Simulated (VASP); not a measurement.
A VASP calculation is set up with these files.

**POSCAR**
```
FePt
1
    2.7200000000     0.0000000000     0.0000000000
    0.0000000000     2.7200000000     0.0000000000
    0.0000000000     0.0000000000     3.7100000000
Fe Pt
1 1
Direct
  0.0441176471   0.0183823529   0.0000000000
  0.5000000000   0.5000000000   0.5000000000
```

File KPOINTS:
```
Automatic mesh
0
Gamma
10 10 8
0 0 0
```

**INCAR**
```
SYSTEM = FePt
PREC = Accurate
ENCUT = 400
EDIFF = 1E-6
NELM = 100
ALGO = Normal
LREAL = .FALSE.
LASPH = .TRUE.
ISMEAR = 1
SIGMA = 0.1
GGA = PE
LMAXMIX = 6
ISPIN = 2
MAGMOM = 3.0 0.0
LORBIT = 10
LWAVE = .FALSE.
LCHARG = .FALSE.
ISIF = 2
IBRION = 2
NSW = 40
EDIFFG = 0.01
```

POTCAR, in this order: Fe Pt (PBE.64 set). Program: vasp_std.

The resulting files:

**standard output**
```
 POSCAR found type information on POSCAR FePt
 POSCAR found :  2 types and       2 ions
 Reading from existing POTCAR
 Reading from existing POTCAR
 LDA part: xc-table for (Slater+PW92), standard interpolation
 POSCAR, INCAR and KPOINTS ok, starting setup
 WAVECAR not read
 entering main loop
       N       E                     dE             d eps       ncg     rms          rms(c)
DAV:   1     0.804507434720E+02    0.80451E+02   -0.72363E+03 15800   0.109E+03
DAV:   2    -0.134057515456E+02   -0.93856E+02   -0.83956E+02 15964   0.233E+02
DAV:   3    -0.161230366469E+02   -0.27173E+01   -0.26395E+01 19592   0.483E+01
DAV:   4    -0.161507977376E+02   -0.27761E-01   -0.27753E-01 17999   0.424E+00
DAV:   5    -0.161515706951E+02   -0.77296E-03   -0.77295E-03 20731   0.799E-01    0.170E+01
DAV:   6    -0.172470519158E+02   -0.10955E+01   -0.14105E+01 16789   0.839E+01    0.237E+01
DAV:   7    -0.148963946808E+02    0.23507E+01   -0.88133E+00 19835   0.801E+01    0.867E+00
DAV:   8    -0.148524679387E+02    0.43927E-01   -0.46033E-01 18528   0.105E+01    0.413E+00
DAV:   9    -0.147732169646E+02    0.79251E-01   -0.12448E-01 22781   0.766E+00    0.184E+00
DAV:  10    -0.147628107914E+02    0.10406E-01   -0.38632E-02 23919   0.381E+00    0.645E-01
DAV:  11    -0.147621468854E+02    0.66391E-03   -0.26062E-03 21578   0.803E-01    0.260E-01
DAV:  12    -0.147620976079E+02    0.49278E-04   -0.26116E-04 20626   0.217E-01    0.779E-02
DAV:  13    -0.147620979498E+02   -0.34189E-06   -0.33707E-05 20639   0.115E-01    0.374E-02
DAV:  14    -0.147620947701E+02    0.31797E-05   -0.80245E-06 20808   0.553E-02    0.124E-02
DAV:  15    -0.147620952557E+02   -0.48557E-06   -0.15915E-06 11007   0.283E-02
   1 F= -.14762095E+02 E0= -.14762211E+02  d E =-.147621E+02  mag=     3.3359
 curvature:   0.00 expect dE= 0.000E+00 dE for cont linesearch  0.000E+00
 trial: gam= 0.00000 g(F)=  0.334E-01 g(S)=  0.000E+00 ort = 0.000E+00 (trialstep = 0.100E+01)
 search vector abs. value=  0.334E-01
 bond charge predicted
       N       E                     dE             d eps       ncg     rms          rms(c)
DAV:   1    -0.147578725522E+02    0.42222E-02   -0.72890E+00 15600   0.172E+01    0.138E+00
DAV:   2    -0.147854429384E+02   -0.27570E-01   -0.10351E-01 22896   0.397E+00    0.886E-01
DAV:   3    -0.147886479704E+02   -0.32050E-02   -0.64750E-03 22318   0.188E+00    0.293E-01
DAV:   4    -0.147882476226E+02    0.40035E-03   -0.14165E-03 22702   0.919E-01    0.141E-01
DAV:   5    -0.147879955932E+02    0.25203E-03   -0.99937E-04 23352   0.462E-01    0.658E-02
DAV:   6    -0.147879792925E+02    0.16301E-04   -0.73448E-05 23436   0.188E-01    0.203E-02
DAV:   7    -0.147879736440E+02    0.56485E-05   -0.18431E-05 17875   0.313E-02    0.130E-02
DAV:   8    -0.147879734451E+02    0.19899E-06   -0.10564E-06 10881   0.104E-02
   2 F= -.14787973E+02 E0= -.14788120E+02  d E =-.258782E-01  mag=     3.3414
 trial-energy change:   -0.025878  1 .order   -0.025934   -0.033404   -0.018464
 step:   2.2359(harm=  2.2359)  dis= 0.05853  next Energy=   -14.799439 (dE=-0.373E-01)
 bond charge predicted
       N       E                     dE             d eps       ncg     rms          rms(c)
DAV:   1    -0.147533735582E+02    0.34600E-01   -0.11151E+01 15635   0.213E+01    0.171E+00
DAV:   2    -0.147956263912E+02   -0.42253E-01   -0.15713E-01 22576   0.465E+00    0.109E+00
DAV:   3    -0.148007804110E+02   -0.51540E-02   -0.85341E-03 22493   0.205E+00    0.338E-01
DAV:   4    -0.148002343443E+02    0.54607E-03   -0.19332E-03 22670   0.106E+00    0.180E-01
DAV:   5    -0.147998462786E+02    0.38807E-03   -0.15078E-03 23489   0.614E-01    0.858E-02
DAV:   6    -0.147998150134E+02    0.31265E-04   -0.14015E-04 23472   0.255E-01    0.258E-02
DAV:   7    -0.147998061253E+02    0.88881E-05   -0.30012E-05 17749   0.406E-02    0.165E-02
DAV:   8    -0.147998059423E+02    0.18305E-06   -0.18118E-06 13594   0.136E-02
   3 F= -.14799806E+02 E0= -.14799945E+02  d E =-.377107E-01  mag=     3.3445
 curvature:  -1.12 expect dE=-0.185E-04 dE for cont linesearch -0.183E-04
 trial: gam=-0.02166 g(F)=  0.165E-04 g(S)=  0.000E+00 ort = 0.740E-03 (trialstep = 0.125E+01)
 search vector abs. value=  0.111E-06
 reached required accuracy - stopping structural energy minimisation
```

File OUTCAR:
```
------------------------ aborting loop because EDIFF is reached ----------------------------------------
  FORCE on cell =-STRESS in cart. coord.  units (eV):
  Direction    XX          YY          ZZ          XY          YZ          ZX
  --------------------------------------------------------------------------------------
  Total        0.7054674      0.7049189      0.8859277     -0.0000073      0.0000000      0.0000000
  in kB       41.1790005     41.1469868     51.7126936     -0.0004232      0.0000000      0.0000000
  external PRESSURE =      44.6795603 kB  Pullay stress =       0.0000000 kB
  volume of cell :       27.45
      direct lattice vectors                 reciprocal lattice vectors
     2.720000000  0.000000000  0.000000000     0.367647059  0.000000000  0.000000000
     0.000000000  2.720000000  0.000000000     0.000000000  0.367647059  0.000000000
     0.000000000  0.000000000  3.710000000     0.000000000  0.000000000  0.269541779
 POSITION                                       TOTAL-FORCE (eV/Angst)
 -----------------------------------------------------------------------------------
      0.06147      0.02546      0.00000        -0.012423     -0.004089      0.000000
      1.41853      1.38454      1.85500         0.012423      0.004089      0.000000
 -----------------------------------------------------------------------------------
    total drift:                               -0.000688     -0.000603     -0.000000
  FREE ENERGIE OF THE ION-ELECTRON SYSTEM (eV)
  ---------------------------------------------------
  free  energy   TOTEN  =       -14.7998059423 eV

  energy  without entropy=      -14.8002224014  energy(sigma->0) =      -14.79994476

 total charge

# of ion       s       p       d       tot
------------------------------------------
    1        0.413   0.460   6.120   6.992
    2        0.719   0.673   8.058   9.450
--------------------------------------------------
tot          1.132   1.133  14.178  16.442

 magnetization (x)

# of ion       s       p       d       tot
------------------------------------------
    1        0.006  -0.003   2.954   2.957
    2       -0.023  -0.062   0.443   0.358
--------------------------------------------------
tot         -0.018  -0.066   3.398   3.315

 reached required accuracy - stopping structural energy minimisation
```
(Selected blocks of OUTCAR.)

Problem. The run ends quietly. Is anything wrong with it?

Solution. The cause: EDIFFG is positive, so the stop tests the energy change and not the forces. The run ends without an error. Against the sound run, the energy per atom (σ→0) hardly moves; the pressure decreases by 0.09 GPa; the largest force rises by 0.012 eV/Å; the cell moment stays essentially unchanged. To mend it, set EDIFFG = -0.01.

The mended run (PBE GGA, plane waves, VASP's PBE PAW potentials (set 64)) converges, and its OSZICAR ends with
```
   4 F= -.14799827E+02 E0= -.14799965E+02  d E =-.377313E-01  mag=     3.3444
```

The compound is FePt in the L1_0 structure. In the starting cell atoms are displaced from their ideal sites.
